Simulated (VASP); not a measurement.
Given:

```
CELL_PARAMETERS angstrom
      5.20851     0.00000     0.00000
      0.00000     5.20851     0.00000
      0.00000     0.00000     5.20851
ATOMIC_POSITIONS crystal
  Cs 0.00000 0.00000 0.00000
  Pb 0.50000 0.50000 0.50000
  Cl 0.50000 0.00000 0.50000
  Cl 0.00000 0.50000 0.50000
  Cl 0.50000 0.50000 0.00000
```

Method: PBEsol GGA, VASP's PBE PAW potentials (set 64) (plane waves; VASP). Numerical set-up: 500 eV cut-off, 4×4×4 Γ-centred mesh, Gaussian smearing of 0.050 eV, potentials Cs_sv Pb_d Cl.

Energy and stress use the plane-wave basis of the starting cell.

Question: The ions, cell shape and volume at an external pressure of 20.0 GPa are relaxed. Give the cell that the relaxation ends in.

Answer: 
```
CELL_PARAMETERS angstrom
      5.00031     0.00000     0.00000
      0.00000     5.00031     0.00000
      0.00000     0.00000     5.00031
ATOMIC_POSITIONS crystal
  Cs 0.00000 0.00000 0.00000
  Pb 0.50000 0.50000 0.50000
  Cl 0.50000 0.00000 0.50000
  Cl 0.00000 0.50000 0.50000
  Cl 0.50000 0.50000 0.00000
```
Space group Pm-3m (221), at a tolerance of 0.03 Å.

Question: How do energy and volume change from the first to the last step?

Answer: The energy (σ→0) changes by +294.2 meV/atom and the volume by -11.5 %, in 4 ionic steps.

| step | E(σ→0) (eV) | max force (eV/Å) | pressure (GPa) | volume (Å³) |
|---|---|---|---|---|
| 1 | -17.4340 | 0.000 | 9.96 | 141.30 |
| 2 | -12.9425 | 0.000 | 38.79 | 108.10 |
| 3 | -16.0379 | 0.000 | 19.45 | 125.63 |
| 4 | -15.9633 | 0.000 | 19.94 | 125.02 |

The compound is CsPbCl3 in the cubic perovskite structure, the ideal cubic form; the compound distorts at low or room temperature. This run relaxes it under an external pressure of 20 GPa. Symmetry was kept, so distortions that lower it aren't found. The k-mesh is coarse (spacing up to 0.31 per Å, 2π included), so the numbers may not be converged in it.
